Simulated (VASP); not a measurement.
A convergence study with VASP on MoTe2 (2H layered): a few settings are varied, all else stays as given below, so the limit is that of these other settings. The cell's lengths are 1 % over those of the tabulated start and one atom is moved, so it is off equilibrium.

```xyz
6
Lattice="1.7776 -3.0789 0.0000 1.7776 3.0789 0.0000 0.0000 0.0000 14.0996" Properties=species:S:1:pos:R:3 pbc="T T T"
Te     1.7776     1.0263    12.3935
Te     1.7776    -1.0263     5.3437
Te     1.7776    -1.0263     1.7061
Te     1.7776     1.0263     8.7559
Mo     1.7776     1.0263     3.5249
Mo     1.8382    -1.0263    10.5747
```

Computed with PBE GGA, VASP's PBE PAW potentials (set 64) (plane waves; VASP 6.6.1). The last row used: ADDGRID = .TRUE., 500 eV cut-off, 8×8×2 Γ-centred mesh, Gaussian smearing of 0.050 eV, potentials Te Mo_sv.

| setting | E (eV/atom) | pressure (GPa) | largest force (eV/Å) | plane waves |
|---|---|---|---|---|
| ADDGRID = unset, ENCUT = 200, PREC = Low | ___ | ___ | ___ | 1012 |
| ADDGRID = unset, ENCUT = 200, PREC = Normal | -5.9141 | -15.61 | 0.782 | 1012 |
| ADDGRID = .TRUE., ENCUT = 200, PREC = Normal | -5.9141 | ___ | 0.778 | 1012 |
| ADDGRID = unset, ENCUT = 200, PREC = Accurate | -5.9145 | -15.82 | 0.778 | 1012 |
| ADDGRID = .TRUE., ENCUT = 200, PREC = Accurate | -5.9145 | -15.83 | 0.778 | 1012 |
| ADDGRID = unset, ENCUT = 300, PREC = Low | -6.0007 | -0.03 | 0.815 | 1850 |
| ADDGRID = unset, ENCUT = 300, PREC = Normal | -6.0002 | -0.06 | 0.794 | 1850 |
| ADDGRID = .TRUE., ENCUT = 300, PREC = Normal | -6.0002 | -0.06 | 0.793 | 1850 |
| ADDGRID = unset, ENCUT = 300, PREC = Accurate | -6.0002 | -0.06 | 0.793 | 1850 |
| ADDGRID = .TRUE., ENCUT = 300, PREC = Accurate | -6.0002 | -0.06 | 0.793 | 1850 |
| ADDGRID = unset, ENCUT = 400, PREC = Low | -6.0003 | -0.13 | 0.815 | 2836 |
| ADDGRID = unset, ENCUT = 400, PREC = Normal | -5.9999 | -0.15 | 0.794 | 2836 |
| ADDGRID = .TRUE., ENCUT = 400, PREC = Normal | -5.9999 | -0.15 | 0.794 | 2836 |
| ADDGRID = unset, ENCUT = 400, PREC = Accurate | -5.9999 | -0.15 | 0.794 | 2836 |
| ADDGRID = .TRUE., ENCUT = 400, PREC = Accurate | -5.9999 | -0.15 | 0.794 | 2836 |
| ADDGRID = unset, ENCUT = 500, PREC = Low | -6.0004 | 0.04 | 0.793 | 3976 |
| ADDGRID = unset, ENCUT = 500, PREC = Normal | -6.0004 | 0.05 | 0.793 | 3976 |
| ADDGRID = .TRUE., ENCUT = 500, PREC = Normal | -6.0004 | 0.05 | 0.793 | 3976 |
| ADDGRID = unset, ENCUT = 500, PREC = Accurate | -6.0004 | 0.05 | 0.793 | 3976 |
| ADDGRID = .TRUE., ENCUT = 500, PREC = Accurate | -6.0004 | 0.05 | 0.793 | 3976 |

**Question.** Fill in the missing entries.

**Answer.** 
- ADDGRID = unset, ENCUT = 200, PREC = Low, E (eV/atom): -5.9147
- ADDGRID = unset, ENCUT = 200, PREC = Low, pressure (GPa): -15.60
- ADDGRID = unset, ENCUT = 200, PREC = Low, largest force (eV/Å): 0.799
- ADDGRID = .TRUE., ENCUT = 200, PREC = Normal, pressure (GPa): -15.62

Left out are rungs that failed or repeat a setting and relaxations that didn't move; long series are thinned to 24 rows.

The compound is MoTe2 in the 2H layered structure. The cell was not relaxed at this level, it is distorted from the ideal structure.
